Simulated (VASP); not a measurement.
VASP input:

**POSCAR**
```
Li2Se
1
    0.0000000000     3.0000000000     3.0000000000
    3.0000000000     0.0000000000     3.0000000000
    3.0000000000     3.0000000000     0.0000000000
Li Se
2 1
Direct
  0.2500000000   0.2500000000   0.2500000000
  0.7500000000   0.7500000000   0.7500000000
  0.0000000000   0.0000000000   0.0000000000
```

### KPOINTS
```
Automatic mesh
0
Gamma
6 6 6
0 0 0
```

**INCAR**
```
SYSTEM = Li2Se
PREC = Accurate
ENCUT = 520
EDIFF = 1E-6
NELM = 100
ALGO = Normal
LREAL = .FALSE.
LASPH = .TRUE.
ISMEAR = 2
SIGMA = 0.5
GGA = PE
LMAXMIX = 4
LWAVE = .FALSE.
LCHARG = .FALSE.
ISIF = 2
```

POTCAR, in this order: Li_sv Se (PBE.64 set). Program: vasp_std.

Problem. One choice in this input is risky. Which, and does it do harm here?

Solution. The risk: Methfessel-Paxton smearing was used on a material with a gap. Here it does no harm: the run (PBE GGA, plane waves, VASP's PBE PAW potentials (set 64)) converges to the same energy and pressure as with the safe setting.
### OSZICAR
```
       N       E                     dE             d eps       ncg     rms          rms(c)
DAV:   1     0.349289113696E+02    0.34929E+02   -0.57060E+03   320   0.117E+03
DAV:   2    -0.516074676067E+01   -0.40090E+02   -0.38495E+02   398   0.185E+02
DAV:   3    -0.111054504688E+02   -0.59447E+01   -0.59310E+01   550   0.541E+01
DAV:   4    -0.113080785057E+02   -0.20263E+00   -0.20251E+00   466   0.116E+01
DAV:   5    -0.113114600513E+02   -0.33815E-02   -0.33809E-02   488   0.146E+00    0.274E+00
DAV:   6    -0.111351581018E+02    0.17630E+00   -0.31836E-01   348   0.249E+00    0.171E+00
DAV:   7    -0.111218359780E+02    0.13322E-01   -0.15956E-01   440   0.193E+00    0.730E-01
DAV:   8    -0.111295352541E+02   -0.76993E-02   -0.20197E-02   384   0.100E+00    0.201E-01
DAV:   9    -0.111296199803E+02   -0.84726E-04   -0.12425E-03   484   0.213E-01    0.106E-01
DAV:  10    -0.111299675149E+02   -0.34753E-03   -0.65065E-04   340   0.159E-01    0.444E-02
DAV:  11    -0.111299699602E+02   -0.24453E-05   -0.28266E-05   406   0.389E-02    0.111E-02
DAV:  12    -0.111299763388E+02   -0.63786E-05   -0.94812E-06   356   0.210E-02    0.425E-03
DAV:  13    -0.111299758233E+02    0.51544E-06   -0.25745E-07   324   0.529E-03
   1 F= -.11129976E+02 E0= -.11131660E+02  d E =0.673730E-02
```

The compound is Li2Se in the antifluorite structure. The cell was not relaxed at this level.
